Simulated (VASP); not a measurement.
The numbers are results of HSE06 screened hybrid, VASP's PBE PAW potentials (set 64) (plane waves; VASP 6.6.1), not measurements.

VASP input:

File POSCAR:
```
Al35N36
9.3865350
  0.5000000167  -0.8660254309   0.0000000000
  0.5000000167   0.8660254309   0.0000000000
  0.0000000000   0.0000000000   1.0674016147
Al N
35 36
direct
  0.2220153341   0.1111326650   0.2483452264
  0.1106823945   0.2216473918   0.9988376752
  0.2218074348   0.1104608955   0.7499854746
  0.1116391323   0.2197160283   0.5007847243
  0.2232724857   0.4449378579   0.2468714271
  0.1105833017   0.5553027884   0.9988527858
  0.2176202333   0.4419155808   0.7492724190
  0.1115707653   0.5583217028   0.5007348076
  0.2219680494   0.7774211962   0.2483766772
  0.1109189922   0.8886512365   0.9995584505
  0.2217819886   0.7775240116   0.7499612085
  0.1107588887   0.8886446630   0.4989619906
  0.5548555895   0.1106870063   0.2487863162
  0.4441744292   0.2215866218   0.9989130451
  0.5555999719   0.1108323122   0.7490852156
  0.4409486280   0.2197127630   0.5008015063
  0.5544845874   0.4449242270   0.2470403311
  0.4442372214   0.5553382697   0.9971312725
  0.5574665414   0.4419312864   0.7493897888
  0.5545835465   0.7762340277   0.2468700869
  0.4441224252   0.8888760021   0.9988880969
  0.5574790527   0.7817124002   0.7493331103
  0.4410391906   0.8876904925   0.5007156501
  0.8888043499   0.1106840593   0.2488217638
  0.7775579008   0.2219621903   0.9992448128
  0.8884344459   0.1108983501   0.7490545112
  0.7774238107   0.2219776510   0.4983326425
  0.8887808777   0.4447628966   0.2488195877
  0.7778685812   0.5553528357   0.9989087541
  0.8884499563   0.4437653593   0.7490820281
  0.7796200669   0.5584135689   0.5007789668
  0.8883517782   0.7774779991   0.2483688493
  0.7779152294   0.8889450208   0.9988916064
  0.8889424927   0.7775885847   0.7499608565
  0.7797162130   0.8877617646   0.5007486711
  0.2213959448   0.1098118895   0.4417095408
  0.1107771369   0.2214394537   0.1906085046
  0.2219129517   0.1105802753   0.9420776037
  0.1104938929   0.2208271014   0.6923880382
  0.1974624919   0.4319068960   0.4350394219
  0.1107537630   0.5558874513   0.1906087638
  0.2202847453   0.4433362157   0.9418863876
  0.1104995533   0.5558462033   0.6923461594
  0.2213247981   0.7780199876   0.4417652544
  0.1108446434   0.8887226098   0.1917905902
  0.2218505020   0.7776012454   0.9420863249
  0.1108512287   0.8885423964   0.6922876746
  0.5548707960   0.1106727557   0.4417601908
  0.4435961417   0.2213925161   0.1906505669
  0.5556502692   0.1109669137   0.9415734968
  0.4434784010   0.2208132318   0.6924586670
  0.5673427974   0.4319961295   0.4351996674
  0.4441211831   0.5553918483   0.1894114621
  0.5562015366   0.4432948339   0.9419955519
  0.4441929449   0.5551892471   0.7167892377
  0.5674768062   0.8020266022   0.4350163586
  0.4435805900   0.8887567709   0.1906195632
  0.5562430594   0.7792993579   0.9419259232
  0.4434690141   0.8887899619   0.6923627101
  0.8886579647   0.1107332457   0.4418090960
  0.7774890835   0.2220610896   0.1923112301
  0.8885465310   0.1110128832   0.9415759752
  0.7775140978   0.2218736008   0.6915184058
  0.8886422441   0.4444439653   0.4417702620
  0.7779658796   0.5558789508   0.1906660201
  0.8884863583   0.4438829498   0.9415750167
  0.7785322741   0.5559118434   0.6924139150
  0.8896695415   0.7780959844   0.4417297273
  0.7781004959   0.8887887482   0.1906079914
  0.8889224676   0.7776446843   0.9420615007
  0.7785119830   0.8888324526   0.6923448634
```

File KPOINTS:
```
kpoints
0
Gamma
 1 1 1
0 0 0
```

### INCAR
```
! general
SYSTEM    =  Al35N36
PREC      =  Normal
ENCUT     =  400
LREAL     =  Auto
LASPH     =  .True.
ISYM      =  0
NELECT    =  283.0

! electronic loop
EDIFF     =  1E-5
NELM      =  50
NELMIN    =  4
ALGO      =  Normal

! smearing
ISMEAR    =  0
SIGMA     =  0.05

! functional
GGA       =  PE
LHFCALC   =  .True.
AEXX      =  0.25
HFSCREEN  =  0.2
PRECFOCK  =  Fast

! spin
ISPIN     =  2
MAGMOM    =  71*0.0423
NUPDOWN   =  3

! ions
ISIF      =  0

! output
LWAVE     =  .False.
LCHARG    =  .False.
LORBIT    =  10
```

POTCAR, in this order: Al N (PBE.64 set). Program: vasp_gam. Read from the step before: WAVECAR.

Output of the run:

### OUTCAR
```
 ion  position               nearest neighbor table
   1  0.222  0.111  0.248-  37 1.89  49 1.89  45 1.89  36 1.94  10 3.08   2 3.08  14 3.08   4 3.09
                            16 3.09  12 3.09  24 3.13  13 3.13  17 3.13   5 3.13  32 3.13   9 3.13
   2  0.111  0.222  0.999-  42 1.89  38 1.89  62 1.89  37 1.92   7 3.08   5 3.08   3 3.08   1 3.08
                            24 3.09  26 3.09  33 3.12  10 3.13  25 3.13  14 3.13  18 3.13   6 3.13
   3  0.222  0.110  0.750-  51 1.89  39 1.89  47 1.89  38 1.92  16 3.07   4 3.07   2 3.08  14 3.08
                            10 3.08  12 3.09  34 3.12  11 3.13   7 3.13  19 3.13  26 3.13  15 3.13
   4  0.112  0.220  0.501-  40 1.86  36 1.88  60 1.91  39 1.92   3 3.07   7 3.08  26 3.08  16 3.09
                             1 3.09  12 3.10  24 3.11  35 3.12   5 3.13  27 3.15   8 3.18
   5  0.223  0.445  0.247-  53 1.89  40 1.90  41 1.90  37 1.90   6 3.08   2 3.08  18 3.08  17 3.11
                            20 3.11   9 3.13   1 3.13   8 3.13   4 3.13  24 3.14  28 3.14
   6  0.111  0.555  0.999-  42 1.89  66 1.89  46 1.89  41 1.92   5 3.08   7 3.08  11 3.08   9 3.08
                            30 3.09  28 3.09  29 3.12  10 3.13  25 3.13  21 3.13  18 3.13   2 3.13
   7  0.218  0.442  0.749-  55 1.87  43 1.89  39 1.89  42 1.93   2 3.08   4 3.08   6 3.08   8 3.08
                            18 3.09  30 3.10  26 3.10  11 3.13   3 3.13  22 3.19  19 3.19
   8  0.112  0.558  0.501-  40 1.86  44 1.88  64 1.91  43 1.92  11 3.07   7 3.08  30 3.08  23 3.09
                             9 3.09  12 3.10  28 3.11  31 3.12   5 3.13  27 3.15   4 3.18
   9  0.222  0.777  0.248-  41 1.89  57 1.89  45 1.89  44 1.94  10 3.08  21 3.08   6 3.08  23 3.09
                             8 3.09  12 3.09  28 3.12  13 3.13   5 3.13  20 3.13  32 3.13   1 3.13
  10  0.111  0.889  1.000-  38 1.89  46 1.89  70 1.89  45 1.93   9 3.08   1 3.08  32 3.08   3 3.08
                            34 3.08  11 3.08  21 3.13  14 3.13   2 3.13  33 3.13  29 3.13   6 3.13
  11  0.222  0.778  0.750-  43 1.89  59 1.89  47 1.89  46 1.92   8 3.07  23 3.07   6 3.08  21 3.08
                            10 3.08  12 3.10  34 3.12   3 3.13  30 3.13   7 3.13  15 3.13  22 3.13
  12  0.111  0.889  0.499-  68 1.89  36 1.89  44 1.89  47 1.94  32 3.09   9 3.09  34 3.09   1 3.09
                             3 3.09  11 3.10  35 3.10  16 3.10   4 3.10  31 3.10   8 3.10  23 3.10
  13  0.555  0.111  0.249-  57 1.90  49 1.90  61 1.90  48 1.93  14 3.08  21 3.09  27 3.09  25 3.09
                            23 3.11  16 3.11   1 3.13   9 3.13  24 3.13  28 3.14  20 3.14  17 3.14
  14  0.444  0.222  0.999-  54 1.89  38 1.89  50 1.89  49 1.92  19 3.08  17 3.08   3 3.08   1 3.08
                            13 3.08  15 3.09  21 3.12  10 3.13  25 3.13   2 3.13  18 3.13  29 3.13
  15  0.556  0.111  0.749-  59 1.89  51 1.89  63 1.89  50 1.93  23 3.08  16 3.08  21 3.09  14 3.09
                            25 3.09  27 3.09  22 3.10  19 3.10  26 3.12  30 3.12  11 3.13   3 3.13
  16  0.441  0.220  0.501-  52 1.86  36 1.88  48 1.91  51 1.92   3 3.07  19 3.08  15 3.08   4 3.09
                             1 3.09  12 3.10  13 3.11  23 3.12  17 3.13  27 3.15  31 3.18
  17  0.554  0.445  0.247-  53 1.89  52 1.90  65 1.90  49 1.90  14 3.08  29 3.08  18 3.08   5 3.11
                            20 3.11   1 3.13  32 3.13  31 3.13  16 3.13  28 3.14  13 3.14
  18  0.444  0.555  0.997-  58 1.90  42 1.90  54 1.90  53 1.93  20 3.08  17 3.08   5 3.08  22 3.09
                            19 3.09   7 3.09  21 3.13   2 3.13  29 3.13   6 3.13  33 3.13  14 3.13
  19  0.557  0.442  0.749-  55 1.87  67 1.89  51 1.89  54 1.93  14 3.08  29 3.08  31 3.08  16 3.08
                            18 3.09  30 3.10  15 3.10   3 3.13  34 3.13  22 3.19   7 3.19
  20  0.555  0.776  0.247-  53 1.89  56 1.90  69 1.90  57 1.90  21 3.08  33 3.08  18 3.08  17 3.11
                             5 3.11  32 3.13   9 3.13  23 3.13  35 3.13  13 3.14  24 3.14
  21  0.444  0.889  0.999-  58 1.89  46 1.89  50 1.89  57 1.92  20 3.08  22 3.08  11 3.08   9 3.08
                            15 3.09  13 3.09  14 3.12  10 3.13  25 3.13   6 3.13  18 3.13  33 3.13
  22  0.557  0.782  0.749-  55 1.87  71 1.89  59 1.89  58 1.93  33 3.08  21 3.08  35 3.08  23 3.08
                            18 3.09  15 3.10  26 3.10  34 3.13  11 3.13  19 3.19   7 3.19
  23  0.441  0.888  0.501-  56 1.86  44 1.88  48 1.91  59 1.92  11 3.07  22 3.08  15 3.08   8 3.09
                             9 3.09  12 3.10  13 3.11  16 3.12  20 3.13  27 3.15  35 3.18
  24  0.889  0.111  0.249-  69 1.90  37 1.90  61 1.90  60 1.93  33 3.09  25 3.09  27 3.09   2 3.09
                             4 3.11  35 3.11  32 3.13   1 3.13  13 3.13  28 3.14  20 3.14   5 3.14
  25  0.778  0.222  0.999-  50 1.89  66 1.89  62 1.89  61 1.93  24 3.09  13 3.09  28 3.09  30 3.09
                            15 3.09  26 3.09   6 3.13  14 3.13  33 3.13  29 3.13  21 3.13   2 3.13
  26  0.888  0.111  0.749-  39 1.89  71 1.89  63 1.89  62 1.93  35 3.08   4 3.08  33 3.09   2 3.09
                            25 3.09  27 3.09  22 3.10   7 3.10  15 3.12  30 3.12  34 3.13   3 3.13
  27  0.777  0.222  0.498-  60 1.90  64 1.90  48 1.90  63 1.94  13 3.09  24 3.09  28 3.09  30 3.09
                            15 3.09  26 3.09   8 3.15  23 3.15  31 3.15  16 3.15   4 3.15  35 3.15
  28  0.889  0.445  0.249-  65 1.90  41 1.90  61 1.90  64 1.93  29 3.08   6 3.09  27 3.09  25 3.09
                             8 3.11  31 3.11   9 3.12  32 3.13  13 3.14  24 3.14  17 3.14   5 3.14
  29  0.778  0.555  0.999-  54 1.89  66 1.89  70 1.89  65 1.92  19 3.08  17 3.08  34 3.08  32 3.08
                            28 3.08  30 3.09   6 3.12  10 3.13  25 3.13  33 3.13  18 3.13  14 3.13
  30  0.888  0.444  0.749-  67 1.89  43 1.89  63 1.89  66 1.93   8 3.08  31 3.08   6 3.09  29 3.09
                            25 3.09  27 3.09  19 3.10   7 3.10  26 3.12  15 3.12  11 3.13  34 3.13
  31  0.780  0.558  0.501-  52 1.86  68 1.88  64 1.91  67 1.92  34 3.07  19 3.08  30 3.08  35 3.09
                            32 3.09  12 3.10  28 3.11   8 3.12  17 3.13  27 3.15  16 3.18
  32  0.888  0.777  0.248-  69 1.89  65 1.89  45 1.90  68 1.94  10 3.08  33 3.08  29 3.08  35 3.09
                            31 3.09  12 3.09  28 3.13  24 3.13  20 3.13  17 3.13   9 3.13   1 3.13
  33  0.778  0.889  0.999-  58 1.89  62 1.89  70 1.89  69 1.92  22 3.08  20 3.08  34 3.08  32 3.08
                            24 3.09  26 3.09   2 3.12  10 3.13  25 3.13  29 3.13  18 3.13  21 3.13
  34  0.889  0.778  0.750-  67 1.89  71 1.89  47 1.89  70 1.92  31 3.07  35 3.07  29 3.08  33 3.08
                            10 3.08  12 3.09   3 3.12  11 3.12  22 3.13  26 3.13  30 3.13  19 3.13
  35  0.780  0.888  0.501-  56 1.86  68 1.88  60 1.91  71 1.92  34 3.07  22 3.08  26 3.08  31 3.09
                            32 3.09  12 3.10  24 3.11   4 3.12  20 3.13  27 3.15  23 3.18
  36  0.221  0.110  0.442-  16 1.88   4 1.88  12 1.89   1 1.94
  37  0.111  0.221  0.191-   1 1.89  24 1.90   5 1.90   2 1.92
  38  0.222  0.111  0.942-  10 1.89  14 1.89   2 1.89   3 1.92
  39  0.110  0.221  0.692-   7 1.89   3 1.89  26 1.89   4 1.92
...
```

File OSZICAR:
```
       N       E                     dE             d eps       ncg     rms          rms(c)
DAV:   1    -0.623204164273E+03   -0.62320E+03   -0.18660E+01   864   0.853E+00    0.494E+01
DAV:   2    -0.623721970616E+03   -0.51781E+00   -0.18181E+00   873   0.282E+00    0.331E+01
DAV:   3    -0.623736485597E+03   -0.14515E-01   -0.57664E-01   819   0.204E+00    0.208E+01
DAV:   4    -0.623722567855E+03    0.13918E-01   -0.12318E-01   828   0.953E-01    0.124E+01
DAV:   5    -0.623703650530E+03    0.18917E-01   -0.21813E-02   792   0.418E-01    0.741E+00
DAV:   6    -0.623696710166E+03    0.69404E-02   -0.69911E-03   810   0.221E-01    0.436E+00
DAV:   7    -0.623694095530E+03    0.26146E-02   -0.21544E-03   801   0.149E-01    0.256E+00
DAV:   8    -0.623693245202E+03    0.85033E-03   -0.13018E-03   864   0.114E-01    0.148E+00
DAV:   9    -0.623693061265E+03    0.18394E-03   -0.70244E-04   873   0.764E-02    0.818E-01
DAV:  10    -0.623693028378E+03    0.32888E-04   -0.25853E-04   909   0.434E-02    0.438E-01
DAV:  11    -0.623693024448E+03    0.39295E-05   -0.76342E-05   792   0.218E-02
   1 F= -.62369302E+03 E0= -.62369302E+03  d E =-.228114E-11  mag=     3.0000
```

OUTCAR:
```
------------------------ aborting loop because EDIFF is reached ----------------------------------------
  volume of cell :      764.49
      direct lattice vectors                 reciprocal lattice vectors
     4.693267657 -8.128978018  0.000000000     0.106535582 -0.061508347  0.000000000
     4.693267657  8.128978018  0.000000000     0.106535582  0.061508347  0.000000000
     0.000000000  0.000000000 10.019202616     0.000000000  0.000000000  0.099808342
  FREE ENERGIE OF THE ION-ELECTRON SYSTEM (eV)
  ---------------------------------------------------
  free  energy   TOTEN  =      -623.6930244481 eV

  energy  without entropy=     -623.6930244481  energy(sigma->0) =     -623.69302445

  exchange ACFDT corr.  =         0.00000000  see jH, gK, PRB 81, 115126

 total charge

# of ion       s       p       d       tot
------------------------------------------
    1        0.409   0.443   0.000   0.852
    2        0.410   0.445   0.000   0.855
    3        0.410   0.445   0.000   0.854
    4        0.415   0.454   0.000   0.870
    5        0.411   0.447   0.000   0.858
    6        0.410   0.445   0.000   0.855
    7        0.412   0.453   0.000   0.865
    8        0.415   0.454   0.000   0.869
    9        0.409   0.443   0.000   0.852
   10        0.409   0.444   0.000   0.853
   11        0.409   0.445   0.000   0.854
   12        0.411   0.444   0.000   0.855
   13        0.408   0.441   0.000   0.849
   14        0.410   0.445   0.000   0.855
   15        0.409   0.443   0.000   0.853
   16        0.415   0.454   0.000   0.870
   17        0.410   0.447   0.000   0.857
   18        0.405   0.438   0.000   0.843
   19        0.412   0.453   0.000   0.865
   20        0.411   0.447   0.000   0.858
   21        0.410   0.445   0.000   0.855
   22        0.412   0.453   0.000   0.866
   23        0.415   0.454   0.000   0.870
   24        0.408   0.441   0.000   0.849
   25        0.408   0.442   0.000   0.851
   26        0.409   0.443   0.000   0.853
   27        0.408   0.440   0.000   0.848
   28        0.408   0.441   0.000   0.849
   29        0.410   0.445   0.000   0.855
   30        0.409   0.443   0.000   0.853
   31        0.415   0.454   0.000   0.869
   32        0.409   0.443   0.000   0.851
   33        0.410   0.445   0.000   0.855
   34        0.410   0.445   0.000   0.854
   35        0.415   0.454   0.000   0.870
   36        1.231   2.588   0.000   3.819
   37        1.230   2.582   0.000   3.812
   38        1.230   2.583   0.000   3.813
   39        1.230   2.589   0.000   3.819
   40        1.275   2.422   0.000   3.697
   41        1.230   2.582   0.000   3.812
   42        1.231   2.581   0.000   3.812
   43        1.230   2.589   0.000   3.819
   44        1.231   2.588   0.000   3.819
   45        1.230   2.582   0.000   3.812
   46        1.230   2.583   0.000   3.813
   47        1.231   2.578   0.000   3.809
   48        1.234   2.565   0.000   3.798
   49        1.230   2.582   0.000   3.812
   50        1.230   2.582   0.000   3.812
   51        1.230   2.589   0.000   3.819
   52        1.275   2.422   0.000   3.697
   53        1.230   2.586   0.000   3.816
   54        1.231   2.581   0.000   3.812
   55        1.273   2.431   0.000   3.703
   56        1.275   2.422   0.000   3.698
   57        1.230   2.582   0.000   3.812
   58        1.231   2.581   0.000   3.812
   59        1.230   2.589   0.000   3.818
   60        1.234   2.565   0.000   3.799
   61        1.230   2.579   0.000   3.808
   62        1.230   2.582   0.000   3.812
   63        1.230   2.580   0.000   3.810
   64        1.234   2.565   0.000   3.799
   65        1.230   2.582   0.000   3.812
   66        1.230   2.582   0.000   3.812
   67        1.230   2.589   0.000   3.819
   68        1.231   2.588   0.000   3.819
   69        1.230   2.582   0.000   3.813
   70        1.230   2.583   0.000   3.813
   71        1.230   2.589   0.000   3.819
--------------------------------------------------
tot         58.844 107.946   0.000 166.790

 magnetization (x)

# of ion       s       p       d       tot
------------------------------------------
    1        0.001   0.001   0.000   0.002
    2        0.001   0.002   0.000   0.003
    3        0.001   0.001   0.000   0.002
    4       -0.002  -0.002   0.000  -0.004
    5       -0.003  -0.003   0.000  -0.006
    6        0.001   0.002   0.000   0.003
    7       -0.003  -0.005   0.000  -0.008
    8       -0.002  -0.002   0.000  -0.004
    9        0.001   0.001   0.000   0.002
   10        0.001   0.001   0.000   0.002
   11        0.001   0.001   0.000   0.002
   12        0.002   0.002   0.000   0.003
   13        0.001   0.000   0.000   0.002
   14        0.001   0.002   0.000   0.003
...
```
(Selected blocks of OUTCAR.)

The cell is charged, with a uniform compensating background. The supercell is sampled at Γ alone, which is coarse: total energies, pressure and levels can be off, energies of defects by several tenths of an eV.

The cell is a supercell with a defect, built from AlN (wurtzite): vac_Al, charge +2. The cell's shape comes from a PBE relaxation.
